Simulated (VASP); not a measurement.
# SbPd3 (Pm-3m) in VASP: further runs, part 2 of 2

VASP 6.6.1.

## (3) Relaxation of cell and atoms, PBEsol

INCAR reads:

```
SYSTEM = SbPd3
  PREC = Accurate
  ENCUT = 500
  EDIFF = 1E-7
  ISMEAR = -1
  SIGMA = 0.1
  LREAL = .False.
  LASPH = .True.
  NELM = 120
  ALGO = Normal
  ISIF = 3
  LWAVE = .False.
  LCHARG = .False.
  GGA = PS
  IBRION = 2
  NSW = 80
  EDIFFG = -0.01
  GGA_COMPAT = .False.
  NELMIN = 4
```

KPOINTS reads:

```
Automatic mesh
0
Gamma
  6 6 6
  0 0 0
```

POSCAR reads:

```
SbPd3
1.0
    4.0300000000      0.0000000000      0.0000000000
    0.0000000000      4.0300000000      0.0000000000
    0.0000000000      0.0000000000      4.0300000000
Sb Pd
1 3
Direct
    0.0000000000      0.0000000000      0.0000000000
    0.0000000000      0.5000000000      0.5000000000
    0.5000000000      0.0000000000      0.5000000000
    0.5000000000      0.5000000000      0.0000000000
```

Potentials or basis: VASP PAW PBE potentials, release 64 (Sb, Pd).

Launch:

```console
> cat potpaw_PBE.64/Sb/POTCAR potpaw_PBE.64/Pd/POTCAR > POTCAR
> mpirun -np 1 vasp_std > vasp.out
```

OUTCAR:

```text
SYSTEM = SbPd3
   PREC = Accurate
   ENCUT = 500
   EDIFF = 1E-7
   ISMEAR = -1
   LREAL = .False.
   LASPH = .True.
   NELM = 120
   ISIF = 3
   GGA = PS
   IBRION = 2
   NSW = 80
   EDIFFG = -0.01
   NELMIN = 4

 ion  position               nearest neighbor table
   1  0.000  0.000  0.000-   2 2.85   3 2.85   4 2.85   2 2.85   3 2.85   2 2.85   4 2.85   2 2.85
                             3 2.85   4 2.85   3 2.85   4 2.85
   2  0.000  0.500  0.500-   1 2.85   3 2.85   4 2.85   1 2.85   4 2.85   1 2.85   3 2.85   1 2.85
                             3 2.85   4 2.85   4 2.85   3 2.85
   3  0.500  0.000  0.500-   1 2.85   2 2.85   4 2.85   1 2.85   4 2.85   2 2.85   4 2.85   4 2.85
                             1 2.85   2 2.85   1 2.85   2 2.85
   4  0.500  0.500  0.000-   1 2.85   2 2.85   3 2.85   2 2.85   3 2.85   1 2.85   3 2.85   3 2.85
                             1 2.85   2 2.85   2 2.85   1 2.85

[... 190 lines left out ...]
  -------------------------------------------------------------------------------------
  Total       -1.9170039     -1.9170039     -1.9170039      0.0000000     -0.0000000     -0.0000000
  in kB      -46.9265301    -46.9265301    -46.9265301      0.0000000     -0.0000000     -0.0000000
  external PRESSURE =     -46.9265301 kB  Pullay stress =       0.0000000 kB
[... 63 lines left out ...]
--------------------------------------- Ionic step        3  -------------------------------------------

 number of electron      34.9999974 magnetization

 Free energy of the ion-electron system (eV)
  ---------------------------------------------------
  ext. energy  EPLUGINS =         0.00000000
  ---------------------------------------------------
  free energy    TOTEN  =       -24.05644840 eV

  energy without entropy =      -23.96966915  energy(sigma->0) =      -24.01305878

 E-fermi :  11.2007     XC(G=0): -12.8941

 val. band max:       11.1927995954   @ k =   0.3333   0.3333   0.1667
 cond. band min:      11.2858032966   @ k =   0.1667   0.1667   0.1667
 fundamental gap:      0.0930037012
 Fermi energy:        11.2006983765

 k-point     1 :       0.0000    0.0000    0.0000
  band No.  band energies     occupation
      1      -1.1335      2.00000
      2       5.3612      2.00000
      3       6.1208      2.00000
      4       6.1208      2.00000
      5       6.2874      2.00000
      6       6.2874      2.00000
[... 500 lines left out ...]
  FREE ENERGIE OF THE ION-ELECTRON SYSTEM (eV)
  ---------------------------------------------------
  free  energy   TOTEN  =       -24.0564484015 eV

  energy  without entropy=      -23.9696691503  energy(sigma->0) =      -24.01305878

 reached required accuracy - stopping structural energy minimisation
```

OSZICAR:

```text
N       E                     dE             d eps       ncg     rms          rms(c)
DAV:   1     0.213142471050E+03    0.21314E+03   -0.15897E+04   840   0.148E+03
DAV:   2    -0.161237957888E+02   -0.22927E+03   -0.21997E+03   925   0.324E+02
DAV:   3    -0.246161718650E+02   -0.84924E+01   -0.81538E+01   954   0.600E+01
[... 29 lines left out ...]
DAV:   6    -0.240564477046E+02   -0.73601E-04   -0.54542E-04   870   0.184E-01    0.167E-02
DAV:   7    -0.240564480029E+02   -0.29827E-06   -0.28394E-05   869   0.399E-02    0.841E-03
DAV:   8    -0.240564486003E+02   -0.59738E-06   -0.27864E-06   885   0.133E-02    0.331E-03
DAV:   9    -0.240564484112E+02    0.18907E-06   -0.25562E-07   742   0.254E-03    0.103E-03
DAV:  10    -0.240564484015E+02    0.97530E-08   -0.40418E-08   435   0.132E-03
   3 F= -.24056448E+02 E0= -.24013059E+02  d E =-.286322E-01
```

CONTCAR:

```text
SbPd3
   1.00000000000000
     3.9911287238534676   -0.0000000000000000   -0.0000000000000000
     0.0000000000000000    3.9911287238534676   -0.0000000000000000
     0.0000000000000000   -0.0000000000000000    3.9911287238534676
  Sb              Pd
     1     3
Direct
     0.0000000000000000    0.0000000000000000    0.0000000000000000
     0.0000000000000000    0.5000000000000000    0.5000000000000000
     0.5000000000000000    0.0000000000000000    0.5000000000000000
     0.5000000000000000    0.5000000000000000    0.0000000000000000

  0.00000000E+00  0.00000000E+00  0.00000000E+00
  0.00000000E+00  0.00000000E+00  0.00000000E+00
  0.00000000E+00  0.00000000E+00  0.00000000E+00
  0.00000000E+00  0.00000000E+00  0.00000000E+00
```

It took 2 min on 1 thread of Intel Xeon 8481C, shared host; peak memory 0.18 GiB.

What came out:

| Quantity | Value |
| --- | --- |
| Free energy | -24.0564 eV |
| Relaxed volume | 15.89 Å³/atom |
| Relaxed cell | a = 3.991 Å, b = 3.991 Å, c = 3.991 Å, α = 90.00°, β = 90.00°, γ = 90.00° |
| Space group after relaxing (to 0.1 Å) | Pm-3m (No. 221) |
| Energy gained by relaxing | 7.2 meV/atom |
| Ionic steps | 3 |
| Pressure after relaxing | 0.0 GPa |
| Band gap on the k mesh | zero (an odd number of electrons rules out a gap without spin polarisation) |

Step by step:
```
step  energy change (eV)  largest force (eV/Å)  pressure (GPa)  volume (Å³)
   1              0.0000                0.0000           -4.69        65.45
   2              0.0312                0.0000            7.88        61.02
   3             -0.0286                0.0000           -0.04        63.58
```

Final structure:
```yaml
crystal:
  lattice:
    - [3.99113, 0.00000, 0.00000]
    - [0.00000, 3.99113, 0.00000]
    - [0.00000, 0.00000, 3.99113]
  atoms:
    - { symbol: Sb, position: [0.00000, 0.00000, 0.00000] }
    - { symbol: Pd, position: [0.00000, 0.50000, 0.50000] }
    - { symbol: Pd, position: [0.50000, 0.00000, 0.50000] }
    - { symbol: Pd, position: [0.50000, 0.50000, 0.00000] }
```

Caveat: the PAW data sets were made with another functional, which shifts forces and pressure a little; spin-orbit coupling is left out, which moves the levels of the heavy elements.

## (4) Relaxation of cell and atoms, PBEsol, target pressure 10 GPa, at which the enthalpy is minimised

INCAR reads:

```
SYSTEM = SbPd3
PREC = Accurate
ENCUT = 500
EDIFF = 1E-7
ISMEAR = -1
SIGMA = 0.1
LREAL = .False.
LASPH = .True.
NELM = 120
ALGO = Normal
ISIF = 3
LWAVE = .False.
LCHARG = .False.
GGA = PS
IBRION = 2
NSW = 80
EDIFFG = -0.01
PSTRESS = 100.0
GGA_COMPAT = .False.
NELMIN = 4
```

KPOINTS reads:

```
regular mesh
0
Gamma
  6 6 6
  0 0 0
```

POSCAR is that of step 3.

Launch:

```console
> cat potpaw_PBE.64/Sb/POTCAR potpaw_PBE.64/Pd/POTCAR > POTCAR
> mpirun -np 1 vasp_std > vasp.out
```

Wall time 3.5 min (1 thread of Intel Xeon 8481C, shared host); peak memory 0.18 GiB.

The run converged. Its results:

- Free energy: -23.9638 eV
- Relaxed volume: 15.11 Å³/atom
- Relaxed cell: a = 3.924 Å, b = 3.924 Å, c = 3.924 Å, α = 90.00°, β = 90.00°, γ = 90.00°
- Space group after relaxing (to 0.1 Å): Pm-3m (No. 221)
- Energy change on relaxing (the run minimises the enthalpy): +16.0 meV/atom
- Ionic steps: 7
- Pressure after relaxing: 10.0 GPa
- Band gap on the k mesh: zero (an odd number of electrons rules out a gap without spin polarisation)

Step by step:
```
step  energy change (eV)  largest force (eV/Å)  pressure (GPa)  volume (Å³)
   1              0.0000                0.0000           -4.69        65.45
   2              1.6254                0.0000           57.76        52.24
   3              0.0514                0.0000            9.24        60.64
   4              0.0610                0.0000            9.83        60.48
   5              0.0670                0.0000           10.19        60.38
   6              0.0586                0.0000            9.68        60.51
   7              0.0640                0.0000           10.01        60.43
```

Final structure:
```
Sb Pd
1.0
     3.92412    0.00000    0.00000
     0.00000    3.92412    0.00000
     0.00000    0.00000    3.92412
Sb Pd
1 3
Direct
  0.00000 0.00000 0.00000
  0.00000 0.50000 0.50000
  0.50000 0.00000 0.50000
  0.50000 0.50000 0.00000
```

Levels at points of the mesh, in eV from the Fermi level:
```tsv
k point	band 13	band 14	band 15	band 16	band 17	band 18	band 19	band 20	band 21
(0.00, 0.00, 0.00)	-2.17	-1.57	-1.57	-1.02	-0.50	-0.50	-0.50	2.11	6.73
(0.50, 0.00, 0.00)	-2.61	-2.50	-2.40	-1.49	-0.49	2.30	2.35	2.35	5.23
(0.50, 0.50, 0.00)	-2.77	-2.42	-2.18	-2.06	-2.06	0.23	0.23	4.39	4.50
(0.50, 0.50, 0.50)	-2.68	-2.45	-2.45	-0.88	-0.88	-0.88	-0.74	-0.08	4.29
```

Caveat: the cell is relaxed towards a set pressure, so the run minimises the enthalpy, not the energy; the PAW data sets were made with another functional, which shifts forces and pressure a little; spin-orbit coupling is left out, which moves the levels of the heavy elements.

## (5) Single point, PBEsol

This run uses another cell than the first one, of 30.17 Å³/atom.

INCAR reads:

```
SYSTEM = SbPd3
PREC = Accurate
ENCUT = 500
EDIFF = 1E-6
ISMEAR = -1
SIGMA = 0.1
LREAL = .FALSE.
LASPH = .TRUE.
NELM = 120
ALGO = Normal
ISIF = 2
LWAVE = .FALSE.
LCHARG = .FALSE.
GGA = PS
NBANDS = 26
GGA_COMPAT = .FALSE.
```

KPOINTS reads:

```
regular mesh
0
G
  6 6 6
  0 0 0
```

POSCAR reads:

```
SbPd3
1.0
    4.9417875389      0.0000000000      0.0000000000
    0.0000000000      4.9417875389      0.0000000000
    0.0000000000      0.0000000000      4.9417875389
Sb Pd
1 3
Direct
    0.0000000000      0.0000000000      0.0000000000
    0.5000000000      0.0000000000      0.0000000000
    0.0000000000      0.0000000000      0.5000000000
    0.0000000000      0.5000000000      0.0000000000
```

Launch:

```console
> cat potpaw_PBE.64/Sb/POTCAR potpaw_PBE.64/Pd/POTCAR > POTCAR
> mpirun -np 1 vasp_std > vasp.out
```

Wall time 53 s (1 thread of Intel Xeon 8481C, shared host); peak memory 0.23 GiB.

The run converged. Its results:

| Quantity | Value |
| --- | --- |
| Free energy | -18.8874 eV |
| Pressure | 0.0 GPa |
| Band gap on the k mesh | zero (an odd number of electrons rules out a gap without spin polarisation) |

Levels at points of the mesh, in eV from the Fermi level:
```tsv
k point	band 14	band 15	band 16	band 17	band 18	band 19	band 20	band 21
(0.00, 0.00, 0.00)	-1.27	-1.27	-1.16	-1.16	-1.16	-0.68	3.66	3.66
(0.50, 0.00, 0.00)	-1.23	-1.19	-1.19	-1.01	0.26	0.26	3.41	3.86
(0.50, 0.50, 0.00)	-1.39	-1.23	-0.97	-0.04	-0.04	1.35	2.00	3.42
(0.50, 0.50, 0.50)	-0.94	-0.94	-0.94	0.94	0.94	0.94	2.23	2.23
```

Caveat: the PAW data sets were made with another functional, which shifts forces and pressure a little; spin-orbit coupling is left out, which moves the levels of the heavy elements.

## (6) Overview

```tsv
task	cell	gap on the mesh (eV)	pressure (GPa)
relaxation of cell and atoms	relaxed to 5 GPa from a = 4.030 Å, 4 atoms, atomic positions A	none	5.0
relaxation of cell and atoms	relaxed from a = 4.030 Å, 4 atoms, atomic positions A	none	0.0
relaxation of cell and atoms	relaxed to 10 GPa from a = 4.030 Å, 4 atoms, atomic positions A	none	10.0
single point	a = 4.942 Å, 4 atoms, atomic positions B	none	0.0
```

Alike in all rows: level PBEsol; potentials or basis VASP PAW PBE potentials, release 64 (Sb, Pd); no spin polarisation; k mesh 6 × 6 × 6; cutoff (eV) 500; smearing fermi-dirac 0.1 eV.

Caveats: the PAW data sets were made with another functional, which shifts forces and pressure a little; spin-orbit coupling is left out, which moves the levels of the heavy elements; the cell is relaxed towards a set pressure, so the run minimises the enthalpy, not the energy (at least some runs).

Total energies depend on the potentials used, so only differences within one code and one set of settings carry meaning.

The gap in the log of VASP goes by the Fermi energy; the results here count the filled bands.